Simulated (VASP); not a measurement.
The cell holds one BaTe (rock salt) (100) slab, with vacuum along c, ions free to move until forces fall under 0.03 eV/Å, no reconstruction beyond this cell, dipole correction on. Ionisation potential and electron affinity count from the cell's own band edges, surface states included.

Given:

```yaml
crystal:
  lattice:
    - [5.01260, 0.00000, 0.00000]
    - [0.00000, 5.01260, 0.00000]
    - [0.00000, 0.00000, 29.36824]
  atoms:
    - { symbol: Ba, position: [0.00000, 0.50000, 0.32176] }
    - { symbol: Ba, position: [0.50000, 0.00000, 0.43837] }
    - { symbol: Ba, position: [0.00000, 0.50000, 0.56163] }
    - { symbol: Ba, position: [0.50000, 0.00000, 0.67824] }
    - { symbol: Te, position: [0.00000, 0.50000, 0.43957] }
    - { symbol: Te, position: [0.50000, 0.00000, 0.31815] }
    - { symbol: Te, position: [0.00000, 0.50000, 0.68185] }
    - { symbol: Te, position: [0.50000, 0.00000, 0.56043] }
```

Method: PBE GGA, VASP's PBE PAW potentials (set 64) (plane waves; VASP). Numerical set-up: 400 eV cut-off, 4×4×1 Γ-centred mesh, Gaussian smearing of 0.050 eV, potentials Ba_sv Te.

Slab and bulk use different k-meshes, so the surface energy is good to a few per cent at best. Unless said otherwise, spin-orbit coupling is left out, though it shifts the bands of the heavy elements here.

**Question.** Predict its surface energy, ionisation potential, electron affinity, band gap (on the k-mesh).

**Answer.** 
```yaml
surface_energy: 0.25 J/m^2
ionisation_potential: 4.29 eV
electron_affinity: 2.66 eV
band gap (on the k-mesh): 1.63 eV
```

The cell is a thin slab with vacuum, built from BaTe (rock salt): (100) face.
